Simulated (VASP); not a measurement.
Level of theory: PBE GGA, VASP's PBE PAW potentials (set 64) (plane waves; VASP 6.6.1).

The input files of a VASP run:

**INCAR**
```
SYSTEM = Li2Se
PREC = Accurate
ENCUT = 600
EDIFF = 1E-7
NELM = 100
ALGO = Normal
LREAL = .FALSE.
LASPH = .TRUE.
ISMEAR = 0
SIGMA = 0.05
GGA = PE
LMAXMIX = 4
LWAVE = .FALSE.
LCHARG = .FALSE.
ISIF = 2
```

KPOINTS:
```
Automatic mesh
0
Gamma
6 6 6
0 0 0
```

POSCAR:
```
Li2Se
1
    0.0000000000     3.0000000000     3.0600000000
    3.0000000000     0.0000000000     3.0600000000
    3.0000000000     3.0000000000     0.0000000000
Li Se
2 1
Direct
  0.2500000000   0.2500000000   0.2500000000
  0.7500000000   0.7500000000   0.7500000000
  0.0000000000   0.0000000000   0.0000000000
```

POTCAR, in this order: Li_sv Se (PBE.64 set). Program: vasp_std.

Question: Estimate the energy per atom (σ→0).

Answer: 
```json
{
  "energy per atom (σ→0)": "-3.710 eV/atom"
}
```

**OSZICAR**
```
...
DAV:   9    -0.111281788798E+02   -0.10221E-03   -0.14630E-03   882   0.229E-01    0.102E-01
DAV:  10    -0.111285324625E+02   -0.35358E-03   -0.66291E-04   662   0.157E-01    0.439E-02
DAV:  11    -0.111285336540E+02   -0.11915E-05   -0.33293E-05   816   0.403E-02    0.804E-03
DAV:  12    -0.111285394193E+02   -0.57652E-05   -0.93646E-06   662   0.204E-02    0.250E-03
DAV:  13    -0.111285392175E+02    0.20176E-06   -0.14043E-07   946   0.383E-03    0.150E-03
DAV:  14    -0.111285390640E+02    0.15345E-06   -0.62662E-08   626   0.177E-03    0.156E-04
DAV:  15    -0.111285390747E+02   -0.10693E-07   -0.75949E-09   358   0.818E-04
   1 F= -.11128539E+02 E0= -.11128539E+02  d E =-.270903E-13
```

The compound is Li2Se in the antifluorite structure. This cell was strained or had an atom moved on purpose.
